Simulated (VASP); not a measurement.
Data:

```xyz
4
Lattice="1.3569 -2.3502 0.0000 1.3569 2.3502 0.0000 0.0000 0.0000 4.4052" Properties=species:S:1:pos:R:3 pbc="T T T"
Be     1.3569    -0.7834     2.2027
Be     1.3569     0.7834     0.0002
O      1.3569    -0.7834     3.8676
O      1.3569     0.7834     1.6650
```

Computed with PBE GGA, VASP's PBE PAW potentials (set 64) (plane waves; VASP 6.6.1). Run with 600 eV cut-off, 8×8×6 Γ-centred mesh, Gaussian smearing of 0.050 eV, potentials Be O.

Each row applies one change to this cell, which was relaxed at other settings and keeps the small stress of the first row; at a fixed cut-off the stress holds a Pulay part, so it need not integrate to ΔE exactly. Stress is in GPa, positive when the cell is compressed.

```json
[
 {"change": "none", "ΔE (meV/atom)": "0.0", "σxx": "-0.37", "σyy": "-0.37", "σzz": "-0.17", "largest shear component, with its sign (GPa)": "0.00", "largest force (eV/Å)": "0.003"},
 {"change": "atom 3 (O) moved by 0.150 Å along x", "ΔE (meV/atom)": "33.2", "σxx": "2.61", "σyy": "1.03", "σzz": "0.80", "largest shear component, with its sign (GPa)": "-4.52", "largest force (eV/Å)": "1.888"},
 {"change": "biaxial strain of -2.0 % in the xy plane with the ions relaxed", "ΔE (meV/atom)": "10.3", "σxx": "11.53", "σyy": "11.53", "σzz": "3.33", "largest shear component, with its sign (GPa)": "0.00", "largest force (eV/Å)": "0.004"},
 {"change": "atom 4 (O) moved by -0.050 Å along z", "ΔE (meV/atom)": "6.3", "σxx": "-0.82", "σyy": "-0.82", "σzz": "1.33", "largest shear component, with its sign (GPa)": "0.00", "largest force (eV/Å)": "1.034"},
 {"change": "atom 2 (Be) moved by 0.050 Å along x", "ΔE (meV/atom)": "3.4", "σxx": "0.00", "σyy": "-0.21", "σzz": "-0.10", "largest shear component, with its sign (GPa)": "0.85", "largest force (eV/Å)": "0.544"},
 {"change": "atom 4 (O) moved by 0.150 Å along x", "ΔE (meV/atom)": "33.2", "σxx": "2.61", "σyy": "1.03", "σzz": "0.80", "largest shear component, with its sign (GPa)": "4.52", "largest force (eV/Å)": "1.888"},
 {"change": "biaxial strain of -1.5 % in the yz plane", "ΔE (meV/atom)": "5.9", "σxx": "2.42", "σyy": "8.07", "σzz": "8.73", "largest shear component, with its sign (GPa)": "0.00", "largest force (eV/Å)": "0.096"},
 {"change": "uniaxial strain of -1.5 % along x", "ΔE (meV/atom)": "2.5", "σxx": "6.82", "σyy": "1.18", "σzz": "0.97", "largest shear component, with its sign (GPa)": "0.00", "largest force (eV/Å)": "0.088"},
 {"change": "atom 4 (O) moved by 0.150 Å along z", "ΔE (meV/atom)": "47.9", "σxx": "2.25", "σyy": "2.25", "σzz": "0.22", "largest shear component, with its sign (GPa)": "0.00", "largest force (eV/Å)": "2.403"}
]
```

Failed runs are left out, and for metals the shear rows, which the mesh's noise covers.

The compound is BeO in the wurtzite structure.
